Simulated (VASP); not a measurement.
NaLaMnMoO6:

```xyz
10
Lattice="0.0000 4.0899 4.0899 4.0899 0.0000 4.0899 4.0899 4.0899 0.0000" Properties=species:S:1:pos:R:3 pbc="T T T"
Na    6.1348    6.1348    6.1348
La    0.0000    0.0000    0.0000
Mn    2.0449    2.0449    2.0449
Mo    4.0899    4.0899    4.0899
O     2.2248    4.0899    4.0899
O     5.9550    4.0899    4.0899
O     4.0899    5.9550    4.0899
O     4.0899    2.2248    4.0899
O     4.0899    4.0899    5.9550
O     4.0899    4.0899    2.2248
```

The cell was built by a generator and needn't be a form met in nature.

```yaml
Program: VASP 6.6.1
Task: relaxation of cell and atoms
Functional: PBE
Potentials_or_basis: VASP PAW PBE potentials, release 64 (Na_pv, La, Mn_pv, Mo_sv, O)
Cutoff: 520 eV
k_mesh: 3 × 3 × 3
Occupations: gaussian, width 0.15 eV
Spin: collinear spin, ferromagnetic start
Starting_moments: "[0.0, 0.0, 4.0, 1.0, 0.0, 0.0, 0.0, 0.0, 0.0, 0.0] μB"
```

At the start: pressure 17.9 GPa; volume 13.68 Å³/atom.

Question: Where does the relaxation end?

Answer: Over 6 steps the energy falls by 80.7 meV/atom and the volume is 15.29 Å³/atom (+11.7 %); space group F-43m (No. 216, to 0.05 Å); moment 5.01 μB per cell.

The path:
| step | energy change (eV) | largest force (eV/Å) | pressure (GPa) | volume (Å³) |
| --- | --- | --- | --- | --- |
| 1 | 0.0000 | 0.2155 | 17.90 | 136.82 |
| 2 | 0.0779 | 1.7039 | -12.76 | 169.39 |
| 3 | -0.7395 | 0.9157 | 0.01 | 151.57 |
| 4 | -0.7401 | 0.9059 | 0.21 | 151.26 |
| 5 | -0.7821 | 0.5850 | 0.00 | 153.87 |
| 6 | -0.8066 | 0.0279 | -0.02 | 152.89 |

Final structure:
```
CELL_PARAMETERS angstrom
0.00000 4.24406 4.24406
4.24406 0.00000 4.24406
4.24406 4.24406 0.00000
ATOMIC_POSITIONS crystal
Na 0.75000 0.75000 0.75000
La 0.00000 0.00000 0.00000
Mn 0.25000 0.25000 0.25000
Mo 0.50000 0.50000 0.50000
O 0.72581 0.27419 0.27419
O 0.27419 0.72581 0.72581
O 0.72581 0.27419 0.72581
O 0.27419 0.72581 0.27419
O 0.72581 0.72581 0.27419
O 0.27419 0.27419 0.72581
```

Caveat: the k mesh is coarse (spacing up to 0.44 Å⁻¹), so the values aren't converged; a cell with one magnetic atom can't hold antiferromagnetic order, which such compounds often take; the relaxation stopped at a loose force limit of 0.08 eV/Å, so its end isn't a converged minimum.

Time and hardware: the PBE cell relaxation behind this (10 atoms in its input) took 2.9 min of wall time on 4 MPI ranks of Intel Xeon Platinum 8375C (Ice Lake). Command: `mpirun -np 4 vasp_std > vasp.out`. The host was shared with other jobs.
